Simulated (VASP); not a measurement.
Given:

```yaml
crystal:
  lattice:
    - [0.00000, 3.08510, 3.08510]
    - [3.08510, 0.00000, 3.08510]
    - [3.08510, 3.08510, 0.00000]
  atoms:
    - { symbol: Hg, position: [0.00000, 0.00000, 0.00000] }
    - { symbol: Se, position: [0.25000, 0.25000, 0.25000] }
```

The numbers are results of PBE GGA with D3 dispersion (zero damping), VASP's PBE PAW potentials (set 64) (plane waves; VASP), not measurements. Numerical set-up: 520 eV cut-off, 12×12×12 Γ-centred mesh, tetrahedra with Blöchl corrections, potentials Hg Se.

Unless said otherwise, spin-orbit coupling is left out, though it shifts the bands of the heavy elements here.

Task: Tabulate the total density of states (states/eV per cell) against energy (eV; zero at the valence-band maximum or, without a gap, the Fermi level).

Result: 
```
E (eV)  DOS (states/eV)
------  ---------------
-9.98              0.00
-9.62              0.00
-9.26              0.00
-8.90              0.00
-8.66              0.00
-8.30              0.00
-7.94              0.00
-7.58              0.00
-7.22              0.00
-6.86              5.61
-6.50              5.69
-6.14              8.91
-5.90              3.50
-5.54              0.00
-5.18              0.05
-4.82              2.06
-4.46              0.92
-4.10              0.61
-3.74              0.42
-3.38              0.32
-3.14              0.25
-2.78              0.18
-2.42              1.80
-2.06              2.16
-1.70              2.10
-1.34              2.00
-0.98              1.98
-0.62              0.95
-0.38              0.60
-0.02              0.05
0.34               0.02
0.70               0.07
1.06               0.18
1.42               0.59
1.78               0.65
2.14               0.81
2.38               0.92
2.74               1.59
3.10               0.79
3.46               0.31
```
Within 2 eV below the Fermi level the largest weight inside VASP's projection spheres is Se p, then Hg d.

The compound is HgSe in the zinc blende structure. It was relaxed first.
